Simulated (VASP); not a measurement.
```xyz
2
Lattice="0.0000 3.1918 3.1918 3.1918 0.0000 3.1918 3.1918 3.1918 0.0000" Properties=species:S:1:pos:R:3 pbc="T T T"
Ca     0.0000     0.0000     0.0000
Te     3.1918     3.1918     3.1918
```

Level of theory: SCAN meta-GGA, VASP's PBE PAW potentials (set 64) (plane waves; VASP). Run with 520 eV cut-off, 8×8×8 Γ-centred mesh, tetrahedra with Blöchl corrections, potentials Ca_sv Te.

Unless said otherwise, spin-orbit coupling is left out, though it shifts the bands of the heavy elements here.

Give the energies of bands 6 to 11 at the high-symmetry points, in eV from the valence-band maximum.

```tsv
band	Γ	X	U	L	W
6	0.00	-2.75	-2.46	-3.38	-2.16
7	0.00	-1.10	-2.19	-1.15	-2.16
8	0.00	-1.10	-1.19	-1.15	-1.76
9	3.42	1.95	3.04	4.21	4.13
10	3.42	4.02	4.87	4.99	4.13
11	3.42	4.55	5.18	4.99	4.41
```

The gap is indirect, 1.95 eV, from the valence maximum at Γ to the conduction minimum at X.

The compound is CaTe in the rock salt structure. It was relaxed first.
